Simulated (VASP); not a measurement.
Input:

```yaml
crystal:
  lattice:
    - [2.87897, 0.00000, 0.00000]
    - [0.00000, 2.87897, 0.00000]
    - [0.00000, 0.00000, 2.87897]
  atoms:
    - { symbol: Ga, position: [0.50000, 0.56947, 0.50000] }
    - { symbol: Co, position: [0.00000, 0.00000, 0.00000] }
```

Computed with PBE GGA, VASP's PBE PAW potentials (set 64) (plane waves; VASP). Settings: 480 eV cut-off, 12×12×12 Γ-centred mesh, first-order Methfessel-Paxton smearing of 0.10 eV, potentials Ga_d Co.

Task: Which forces act on the atoms, in eV/Å?

Result: 
```json
[
 {"atom": "Ga1", "Fx": "0.000", "Fy": "-1.240", "Fz": "0.000"},
 {"atom": "Co2", "Fx": "0.000", "Fy": "1.240", "Fz": "0.000"}
]
```

Task: Give the stress tensor in GPa (positive for a compressed cell).

Result: 
```
4.78  0.00  0.00
0.00  1.97  0.00
0.00  0.00  4.78
```
The pressure is its mean diagonal, 3.84 GPa.

The compound is CoGa in the CsCl type structure. This cell was strained or had an atom moved on purpose. The run is not spin-polarised, so no magnetic state was tried.
